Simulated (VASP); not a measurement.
VASP runs on BaF2 (space group Fm-3m) share one base input (PBE GGA, plane waves, VASP's PBE PAW potentials (set 64)) and change the settings named in each case.

### INCAR
```
SYSTEM = BaF2
PREC = Accurate; ENCUT = 400; LREAL = .False.
LASPH = .True.
EDIFF = 1E-6; NELM = 100; ALGO = Normal
LMAXMIX = 4
ISMEAR = -1; SIGMA = 0.01
GGA = PE
ISIF = 2
LWAVE = .False.; LCHARG = .False.
```

### KPOINTS
```
Regular mesh
0
Gamma
  6 6 6
0 0 0
```

**POSCAR**
```
BaF2
1
    0.0000000000     3.1000000000     3.1000000000
    3.1000000000     0.0000000000     3.1000000000
    3.1000000000     3.1000000000     0.0000000000
Ba F
1 2
Direct
  0.0000000000   0.0000000000   0.0000000000
  0.2500000000   0.2500000000   0.2500000000
  0.7500000000   0.7500000000   0.7500000000
```

POTCAR, in this order: Ba_sv F (PBE.64 set). Program: vasp_std.

```tsv
change	E(σ→0) (eV/atom)	pressure (GPa)
base run	-5.7145	-3.67
GGA = PS	-5.8899	___
GGA_COMPAT = .FALSE., LNONCOLLINEAR = .TRUE., LSORBIT = .TRUE., MAGMOM = 0.0 0.0 0.0 0.0 0.0 0.0 0.0 0.0 0.0, program vasp_ncl	-5.7782	___
KPOINTS 5×5×5 Γ-centred mesh	-5.7157	-3.61
```

**Question.** What belongs in the gaps?

**Answer.** 
- GGA_COMPAT = .FALSE., LNONCOLLINEAR = .TRUE., LSORBIT = .TRUE., MAGMOM = 0.0 0.0 0.0 0.0 0.0 0.0 0.0 0.0 0.0, program vasp_ncl, pressure (GPa): -3.68
- GGA = PS, pressure (GPa): -6.75

Energies of different potentials or functionals have different zeros.  Unless said otherwise, spin-orbit coupling is left out, though it shifts the bands of the heavy elements here. At 400 eV the pressure can carry a Pulay error.

Left out are runs that ran out of time, are held back, or changed the cell or the kind of run, fixed moments of cells without a moment, rows past the twelfth, gaps on odd meshes, pressures of charged cells and columns that move by less than the noise.

The structure is a typed BaF2 crystal (Fm-3m). The cell was not relaxed at this level.
